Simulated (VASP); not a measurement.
Here is the system:

```
KF
1.0
    0.00000     2.63810     2.63810
    2.63810     0.00000     2.63810
    2.63810     2.63810     0.00000
K F
1 1
Direct
  0.00000   0.00000   0.00000
  0.50000   0.50000   0.50000
```

The numbers are results of PBE GGA with D4 dispersion, VASP's PBE PAW potentials (set 64) (plane waves; VASP), not measurements. Run with 520 eV cut-off, 9×9×9 Γ-centred mesh, Gaussian smearing of 0.050 eV, potentials K_sv F.

### Question
The job: KF (rock salt), 2 atoms, PBE-D4, static run, 520 eV, 9×9×9 Γ-centred mesh. Roughly how much core time does it take on a busy server core?

### Answer
About 30 core-seconds (one run on a shared machine, a rough figure). It had 35 irreducible k-points, 12 bands, up to 1002 plane waves and 14 electronic steps.

The compound is KF in the rock salt structure. This cell is one point of a volume scan, at 0.94 of the reference volume.
